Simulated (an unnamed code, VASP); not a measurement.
# Te2Pt (1T-PtTe2, 1 layer) in two plane-wave programs

One calculation is typed for both programs; each brings its own data sets. How far apart do they land? Of the first pair: The structure shown is the start of the unnamed-code relaxation below; VASP solves that cell, so the two are compared at the walk's first step.

Program: the unnamed code. Level of theory: plane waves, with VASP 6.6.1 beside it; PBE. Results are calculated unless marked as measured.

## Step 1: The structure

The cell holds 3 atoms: 2 Te and 1 Pt. Its edges and angles: a = 4.020 Å, b = 4.020 Å, c = 17.448 Å, α = 90.0°, β = 90.0°, γ = 120.0°. Vacuum lies along c.

## Step 2: unnamed code: relaxation, PBE

The unnamed code runs on its default PAW (the set named soft_2) files.

The two programs are compared at the cell with which this relaxation starts, whose forces are those of its first step.

input.yaml

```yaml
crystal:
  lattice:
    - [4.02, 0.0, 0.0]
    - [-2.01, 3.4814221232, 0.0]
    - [0.0, 0.0, 17.4483267756]
  atoms:
    - { symbol: Te, position: [0.6666666667, 0.3333333333, 0.429840643] }
    - { symbol: Pt, position: [0.0, 0.0, 0.5] }
    - { symbol: Te, position: [0.3333333333, 0.6666666667, 0.570159357] }
kpoints:
  mp_grid: { grid: [12, 12, 1] }
hamiltonian:
  xc: pbe
scf:
  occupations: { method: fermi_dirac, width: 0.05 }
  convergence: { dr2_threshold: 1.0e-08 }
efield:
  axis: 3
  dipole_correction: true
  ramp_position: 0.97
  ramp_width: 0.04
relax:
  f_tol: 0.01
  cell: { fix: [c, alpha, beta] }
output:
  write_potential: true
  write_density: true
  volumetric_format: npy
```

On the command line:

```console
dft run input.yaml --threads 4 --pin off --max-ram 8192MiB --backend cpu --events-out ev --progress --plain --runs-dir out
```

Numbers of over 12 decimals in the logs are rounded to 6 here.

What it wrote:

```text
Warning: relax.cell: scf.convergence.dr2_threshold = 1e-8 eV is looser than the 3e-10 eV advised for a relaxation that steers and ends on the stress (1e-10 eV for each atom of the cell: 3). What an SCF threshold leaves in a stress goes as its square root, and in the free energy as the threshold itself, and one threshold admits the most on a small cell: [figures from the program's tests cut] Set scf.convergence.dr2_threshold to 3e-10 eV or tighter. The threshold is an SCF's pass mark: one that does not reach it within its budget of iterations ends unconverged, or closes short of it on a stop that the run arms, and scf.convergence.dr2_threshold's page says what that costs each kind of run
Engine: dft, aarch64-unknown-linux-gnu
Pseudopotentials: kind: paw
Pseudopotential: Te, paw, valence charge 16, recommended cutoff 420 eV (normal), Te.paw
Pseudopotential: Pt, paw, valence charge 18, recommended cutoff 420 eV (normal), Pt.paw
Functional definition: PBE
  parameter kappa = 0.804
  parameter beta = 0.066725
  exchange = pbe_x(kappa = kappa, mu = beta*pi^2/3)
  correlation = pbe_c(beta = beta)
Crystal: 3 atoms, lattice volume = 244.195 Å³
Basis set: ecut = 420 eV, 4775 PW (Γ), exchange–correlation on 54×54×240 points (8 copies of the dense FFT grid, shifted against one another)
Bands: 30, of which v1, the nominal top of the filled ones, is band 25 counted from 1 (24 counted from 0)
Symmetry: 6 space group operations
k-points: 19 of 144 (time reversal used)
Non-local potential: Te, projectors of the file, l = 0: 2, l = 1: 2, l = 2: 2, l = 3: 2
Non-local potential: Pt, projectors of the file, l = 0: 3, l = 1: 2, l = 2: 2, l = 3: 1
PAW form: soft (Blöchl's): semilocal exchange-correlation on the pseudo side does not see the compensation charge
PAW one-centre angular grid: Te, 590 points (default); XC on 64 Gauss nodes
PAW one-centre angular grid: Pt, 590 points (default); XC on 64 Gauss nodes
Initial density: superposition of atomic densities (neutral atoms: chi_scale 0, normalization atom), corrected by the library's trained network
Initial wavefunctions: pseudopotential atomic-orbital guess
Functional: x = pbe(κ = 0.804, μ = 0.219515), c = pbe(β = 0.066725)
SCF iter   1: F=—  HF=-26483.694544 eV  |F-HF|=—  |Δ(HF+E_count)|=         —  Δρ=1.74e-3  dr2=8.03e-3  ethr=1.77e-3  p=0.000 e·Å  D=3.10e-4 V/Å  ΔV_dip=-0.01 eV  dr2_dipole=1.14e-6  V_vac-E_F(+/−)=4.36/4.37 eV  ⟨swp⟩=9.3  Hψ=2883  notcnv=0
efield: sawtooth ramp at fractional position 0.9700 (set: `efield.ramp_position`, or a place that a band, a saddle search or an elastic batch's reference lends), width 0.0400; the density the first Hamiltonian is built on has a dipole p = 0.000 e·Å; the dipole correction subtracts the counter field D = 3.10e-4 V/Å, which shifts the + side's vacuum level by -0.01 eV against the − side's; the planar-averaged density in the ramp window peaks in size at 2.9e-5 e/Å³
preconditioner: auto → Resta (q_TF=auto, 2.095 Å⁻¹)  ε∞=2.6  [insulator: Δε(μ)=0.679 eV  Ē_g=8.802 eV  σ=0.050 eV  W_gap=1.00  n_scr=40 (ndim 8)  ℏωp=11.1 eV  f_vac=0.654  D(μ)=0.01/eV (n_scr^D=0)  ε∞_Penn≈2.6  vacuum switching on, ρ_ref=5.6e-3 e/Å³]
SCF iter   2: F=—  HF=-26483.692708 eV  |F-HF|=—  |Δ(HF+E_count)|=   1.84e-3  Δρ=7.40e-4  dr2=3.22e-3  ethr=1.61e-5  p=-0.000 e·Å  D=-3.90e-5 V/Å  ΔV_dip=0.00 eV  dr2_dipole=1.64e-6  V_vac-E_F(+/−)=4.34/4.34 eV  ⟨swp⟩=3.3  Hψ=1446  notcnv=0  defer=2
SCF iter   3: F=—  HF=-26483.692613 eV  |F-HF|=—  |Δ(HF+E_count)|=   9.44e-5  Δρ=4.70e-4  dr2=5.12e-4  ethr=6.45e-6  p=0.000 e·Å  D=1.81e-4 V/Å  ΔV_dip=-0.00 eV  dr2_dipole=1.26e-6  V_vac-E_F(+/−)=4.30/4.30 eV  ⟨swp⟩=2.3  Hψ=810  notcnv=0  defer=2
SCF iter   4: F=—  HF=-26483.692748 eV  |F-HF|=—  |Δ(HF+E_count)|=   1.35e-4  Δρ=2.00e-4  dr2=9.20e-5  ethr=1.02e-6  p=-0.000 e·Å  D=-1.08e-4 V/Å  ΔV_dip=0.00 eV  dr2_dipole=1.30e-6  V_vac-E_F(+/−)=4.29/4.29 eV  ⟨swp⟩=2.4  Hψ=817  notcnv=0  defer=2
SCF iter   5: F=—  HF=-26483.692815 eV  |F-HF|=—  |Δ(HF+E_count)|=   6.67e-5  Δρ=6.60e-5  dr2=4.45e-5  ethr=1.84e-7  p=0.001 e·Å  D=3.82e-4 V/Å  ΔV_dip=-0.01 eV  dr2_dipole=1.18e-5  V_vac-E_F(+/−)=4.28/4.29 eV  ⟨swp⟩=2.0  Hψ=804  notcnv=0  defer=2
SCF iter   6: F=—  HF=-26483.692817 eV  |F-HF|=—  |Δ(HF+E_count)|=   2.61e-6  Δρ=2.75e-5  dr2=1.79e-6  ethr=8.89e-8  p=-0.000 e·Å  D=-2.03e-5 V/Å  ΔV_dip=0.00 eV  dr2_dipole=1.24e-8  V_vac-E_F(+/−)=4.29/4.29 eV  ⟨swp⟩=1.9  Hψ=619  notcnv=0  defer=2
[...]
Initial wavefunctions: pseudopotential atomic-orbital guess (no wavefunctions were taken with the density)
iter 1 solved again at ethr=8.73e-7 eV; its pass at ethr=3.10e-3 eV (dr2=4.36e-4 eV) is discarded
SCF iter   1: F=—  HF=-26484.017925 eV  |F-HF|=—  |Δ(HF+E_count)|=         —  Δρ=3.59e-5  dr2=9.39e-8  ethr=8.73e-7  p=0.000 e·Å  D=2.94e-6 V/Å  ΔV_dip=-0.00 eV  dr2_dipole=4.83e-11  V_vac-E_F(+/−)=4.41/4.41 eV  ⟨swp⟩=3.5  Hψ=4232  notcnv=0
efield: sawtooth ramp at fractional position 0.9700 (set: `efield.ramp_position`, or a place that a band, a saddle search or an elastic batch's reference lends), width 0.0400; the density the first Hamiltonian is built on has a dipole p = 0.000 e·Å; the dipole correction subtracts the counter field D = 2.94e-6 V/Å, which shifts the + side's vacuum level by -0.00 eV against the − side's; the planar-averaged density in the ramp window peaks in size at 4.4e-6 e/Å³
eigensolver tolerance schedule: the retry pair's looser diagonalisation over-reported the residual by 4646.93 of it (diagonalisation noise at an unbounded share of the residual, at the tolerance the schedule requests for it); recorded, not acted on — ethr = c·dr2/N_el stays at c = 1.0e-1
preconditioner: auto → Resta (q_TF=auto, 2.094 Å⁻¹)  ε∞=2.8  [insulator: Δε(μ)=0.795 eV  Ē_g=8.236 eV  σ=0.050 eV  W_gap=1.00  n_scr=40 (ndim 8)  ℏωp=11.1 eV  f_vac=0.637  D(μ)=0.00/eV (n_scr^D=0)  ε∞_Penn≈2.8  vacuum switching on, ρ_ref=4.9e-3 e/Å³]
SCF iter   2: F=—  HF=-26484.018340 eV  |F-HF|=—  |Δ(HF+E_count)|=   4.15e-4  Δρ=1.80e-5  dr2=3.06e-8  ethr=1.88e-10  p=0.000 e·Å  D=4.51e-6 V/Å  ΔV_dip=-0.00 eV  dr2_dipole=1.15e-10  V_vac-E_F(+/−)=4.41/4.41 eV  ⟨swp⟩=4.7  Hψ=1706  notcnv=0
SCF iter   3: F=—  HF=-26484.018477 eV  |F-HF|=—  |Δ(HF+E_count)|=   1.37e-4  Δρ=7.83e-6  dr2=1.25e-8  ethr=2.00e-11  p=0.000 e·Å  D=1.85e-6 V/Å  ΔV_dip=-0.00 eV  dr2_dipole=4.11e-10  V_vac-E_F(+/−)=4.41/4.41 eV  ⟨swp⟩=15.7  Hψ=4411  notcnv=0
SCF iter   4: F=-26484.018538 eV  HF=-26484.018531 eV  |F-HF|=6.91e-6  |Δ(HF+E_count)|=   5.35e-5  Δρ=2.10e-6  dr2=7.78e-9  ethr=2.00e-11  p=0.000 e·Å  D=6.77e-6 V/Å  ΔV_dip=-0.00 eV  dr2_dipole=1.33e-9  V_vac-E_F(+/−)=4.41/4.41 eV  ⟨swp⟩=15.4  Hψ=4290  notcnv=0
SCF 5 converged in 4 iterations: F = -26484.018538 eV  dr2 = 7.78e-9
relax step   5: F+E_penalty+E_count = -26484.01853755 eV  Δ(F+E_penalty+E_count) = -2.999e-5 eV  max|allowed force component| = 9.152e-3 eV/Å  Δτ_max = 0.0000 Å  P = +0.010 GPa  Ω = 244.587 Å³  fix = [c, alpha, beta]  reactions: c +0.017 GPa  stress off target by 6.31e-3 GPa on what of the cell is left free  SCF on the basis re-selected at this cell (its energy is not comparable with the rows above)  (4 SCF iters)
basis re-selected at this cell: Δ(F+E_penalty+E_count) = -2.999e-5 eV, ΔP = -0.001 GPa vs the last step (what re-selecting the basis moved, of the pressure what is left beyond the Pulay correction that the steps carried, after the strain that the cell walked since its last selection, with what the two solves' SCF thresholds leave and, on support functions, any second-order correction that the steps lacked; it is no m [...]
WARN: The output density's exchange-correlation potential varies sharply where the density is thin. Do not read a vacuum level from v_tot or v_xc, or from such a field of the output density. On a cell that repeats whose density bears no net charge and no dipole along the vacuum's axis use v_es (v_loc + v_h of the components); under efield.dipole_correction with no amplitude use v_es + v_field, which holds any externa [...]
SCF converged after 4 iterations
Free energy (F): -26484.018538 eV
Harris-Foulkes:  -26484.018531 eV  (|F-HF|=6.91e-6)
Internal energy: -26484.018503 eV  (E = F + TS)
E sigma→0 (E₀):  -26484.018520 eV
Entropy (-TS):   -0.000034 eV (-0.011 meV/atom)
Fermi energy:    1.008035 eV
Dipole field:    D = -0.000038 V/Å  (p = -0.000051 e·Å, saw-weighted, corrected)
Work function:   Φ+ = 4.4081 eV   Φ− = 4.4074 eV
Levels:          The Fermi level and band energies are counted from a zero that moves with the ramp; work functions are not
--- Per-component energies (eV) ---
  E_band       = -1322.755464
  E_kinetic    = 998.446744
  E_local      = -31384.640970  (includes V_loc(G=0)·N_el)
  E_nonlocal   = -421.765762
  E_hartree    = 15522.726528
  E_xc         = -510.160069
  E_vxc        = -510.779265  (∫ρ·V_xc dr)
  E_paw        = -18779.168326  (= ΣΔE_a)
  E_vpaw       = -1049.475063  (= ΣTr[D̂ρ^β])
  E_aug_tail   = -0.000138  (compensation charges beyond the density's cutoff)
  E_efield     = 0.000000  (sawtooth field / dipole correction)
  E_vefield    = 0.000328  (∫n·V_field dr)
  E_ewald      = 8090.543489
  E_smearing   = -0.000034  (= −TS)
  E_closure    = 0.000000  (closes the sum)
  Σ components = -26484.018538   (vs F -26484.018538, Δ=0.00e0)
--- Forces (eV/Å), atoms counted from 1 ---
  atom   1  Te     0.00000000    -0.00000000    -0.00915127
  atom   2  Pt     0.00000000     0.00000000     0.00000203
  atom   3  Te    -0.00000000     0.00000000     0.00915250
  max |Σ_I F_I| component: 3.26e-6 eV/Å
--- Stress (GPa, compression-positive) ---
        0.006308       0.000000       0.000000
        0.000000       0.006308      -0.000000
        0.000000      -0.000000       0.016637
  P = ⅓ Tr σ = 0.0098 GPa (0.098 kbar)
--- Band table (eV; the first three rows and the last of 19) ---
  k-point 0: bands = [... 21 lower, -1.2387, 0.0082, 0.6396, 0.6396, 2.9727, 2.9727, 4.4230, 4.7470, ... 1 higher]
  k-point 1: bands = [... 21 lower, -1.3788, 0.1217, 0.3925, 0.5765, 2.4540, 2.8628, 4.6290, 5.0098, ... 1 higher]
  k-point 2: bands = [... 21 lower, -1.7420, -0.0898, 0.3445, 0.3822, 1.6343, 2.6874, 5.0338, 5.2434, ... 1 higher]
  k-point 18: bands = [... 21 lower, -2.4018, -1.7978, -0.9981, -0.9981, 1.7283, 1.7283, 5.0607, 7.2266, ... 1 higher]
--- Relaxed structure (4 steps of the walk, 4 accepted, 1 SCFs on fresh bases) ---
  F+E_penalty+E_count = -26484.01853755 eV   max|allowed force component| = 9.152e-3 eV/Å   (the final SCF, on the basis selected at the relaxed cell)
  cell:  # Å, volume = 244.5866 Å³
    - [4.023223, 0, 0]
    - [-2.011612, 3.484213, 0]
    - [0, 0, 17.4483267756]
  atoms:
    - { symbol: Te, position: [0.666667, 0.333333, 0.420376] }
    - { symbol: Pt, position: [0, 0, 0.500000] }
    - { symbol: Te, position: [0.333333, 0.666667, 0.579624] }
```

Run time: 12 s. Hardware: 4 threads of Arm Neoverse V2, shared host; peak memory 0.57 GiB.

Reading the cycles: dr2 is the Hartree energy of the density residual (eV), the measure of convergence; HF is the Harris–Foulkes estimate of the energy, which meets the free energy F at convergence.

## Step 3: VASP: single point, PBE, start cell, pair 1

The same cell, functional, mesh and smearing now go to VASP, with its own data sets.

Lines of VASP's logs that name or quote its potential files are left out.

INCAR

```
SYSTEM = Te2Pt
PREC = Accurate
ENCUT = 400
EDIFF = 1E-06
NELM = 120
ISMEAR = -1
SIGMA = 0.05
LREAL = .FALSE.
ALGO = Normal
GGA = PE
NBANDS = 17
LASPH = .TRUE.
LORBIT = 11
LWAVE = .FALSE.
LCHARG = .FALSE.
ISIF = 2
LDIPOL = .TRUE.
IDIPOL = 3
DIPOL = 0.5 0.5 0.5
LVHAR = .TRUE.
GGA_COMPAT = .FALSE.
EFERMI = MIDGAP
NELMDL = -8
```

POSCAR

```
Te2Pt
1.0
    4.0200000000      0.0000000000      0.0000000000
   -2.0100000000      3.4814220000      0.0000000000
    0.0000000000      0.0000000000     17.4483270000
Te Pt
2 1
Direct
    0.6666666667      0.3333333333      0.4298406374
    0.3333333333      0.6666666667      0.5701593626
    0.0000000000      0.0000000000      0.5000000000
```

KPOINTS

```
Automatic mesh
0
Gamma
12 12 1
0 0 0
```

The projector-augmented-wave data sets are Te and Pt (PBE family, release 64).

On the command line:

```console
mpirun -np 1 vasp_std
```

What it wrote:

```text
[banner, memory and clock lines left out]
running    1 mpi-ranks, on    1 nodes
 distrk:  each k-point on    1 cores,    1 groups
 distr:  one band on    1 cores,    1 groups

 POSCAR found type information on POSCAR TePt
 POSCAR found :  2 types and       3 ions
 LDA part: xc-table for (Slater+PW92), standard interpolation
 POSCAR, INCAR and KPOINTS ok, starting setup
 FFT: planning ... GRIDC
 FFT: planning ... GRID_SOFT
 FFT: planning ... GRID
 WAVECAR not read
 entering main loop
       N       E                     dE             d eps       ncg     rms          rms(c)
DAV:   1     0.136009674506E+03    0.13601E+03   -0.64097E+03   646   0.773E+02
DAV:   2    -0.194256842587E+01   -0.13795E+03   -0.13197E+03   918   0.152E+02
DAV:   3    -0.134439967249E+02   -0.11501E+02   -0.11405E+02   818   0.531E+01
DAV:   4    -0.136667657556E+02   -0.22277E+00   -0.22264E+00   953   0.812E+00
DAV:   5    -0.136692982729E+02   -0.25325E-02   -0.25325E-02  1000   0.846E-01
DAV:   6    -0.136693605004E+02   -0.62228E-04   -0.62227E-04   985   0.828E-02
DAV:   7    -0.136693624135E+02   -0.19131E-05   -0.19130E-05   993   0.130E-02
DAV:   8    -0.136693624869E+02   -0.73381E-07   -0.73386E-07   784   0.188E-03    0.138E+01
DAV:   9    -0.132985262892E+02    0.37084E+00   -0.26572E+00   711   0.139E+01    0.902E+00
DAV:  10    -0.132276686603E+02    0.70858E-01   -0.90011E-01   686   0.860E+00    0.325E+00
DAV:  11    -0.131705622397E+02    0.57106E-01   -0.11776E-01   817   0.334E+00    0.701E-01
DAV:  12    -0.131684076383E+02    0.21546E-02   -0.37333E-02   752   0.148E+00    0.287E-01
DAV:  13    -0.131684970261E+02   -0.89388E-04   -0.16858E-03   881   0.303E-01    0.347E-01
DAV:  14    -0.131686768987E+02   -0.17987E-03   -0.13235E-04   862   0.815E-02    0.102E-01
DAV:  15    -0.131685227119E+02    0.15419E-03   -0.39456E-04   770   0.179E-01    0.297E-02
DAV:  16    -0.131685392463E+02   -0.16534E-04   -0.77086E-05   721   0.537E-02    0.494E-02
DAV:  17    -0.131685460271E+02   -0.67808E-05   -0.18346E-06   628   0.885E-03    0.302E-02
DAV:  18    -0.131685536019E+02   -0.75748E-05   -0.29974E-06   622   0.809E-03    0.769E-03
DAV:  19    -0.131685575040E+02   -0.39021E-05   -0.32098E-06   671   0.133E-02    0.141E-02
DAV:  20    -0.131685584573E+02   -0.95334E-06   -0.68752E-07   655   0.431E-03
   1 F= -.13168558E+02 E0= -.13168488E+02  d E =-.140595E-03
```

(Continued in part 2 of 2.)

[Lines on the potential files, build, host, timing and source positions are cut from VASP's logs without a mark.]

[Logs are printed without paths, hosts, clocks, repeated set-up lines and the standing remarks that a program may print on its own settings, such as how far it seeks lower states.]

[Hosts, paths, dates, database ids (printed as entryN), source tags and the programs' standing remarks are cut or masked in the printed files.]

[VASP runs that did not converge can be left out without a line of their own.]
